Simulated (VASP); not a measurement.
Given:

```
HfC
1.0
    0.00000     2.31714     2.31714
    2.31714     0.00000     2.31714
    2.31714     2.31714     0.00000
Hf C
1 1
Direct
  0.99959   0.00199   0.00347
  0.50041   0.49801   0.49654
```

Computed with PBE GGA, VASP's PBE PAW potentials (set 64) (plane waves; VASP). Settings: 400 eV cut-off, 10×10×10 Γ-centred mesh, Gaussian smearing of 0.10 eV, potentials Hf_pv C.

At this cut-off the stress carries a Pulay error, which pulls relaxed volumes low.

### Question
Which forces act on the atoms, in eV/Å?

### Answer

```tsv
atom	Fx	Fy	Fz
Hf1	-0.199	-0.112	-0.058
C2	0.199	0.112	0.058
```

### Question
Give the stress tensor in GPa (positive for a compressed cell).

### Answer

```
 1.31  -0.07  -0.03
-0.07   1.18  -0.02
-0.03  -0.02   1.13
```
The pressure is its mean diagonal, 1.21 GPa.

The structure comes from a computed database's HfC entry; how it stands against other phases isn't given here. The cell was not relaxed at this level, atoms are displaced from their ideal sites.
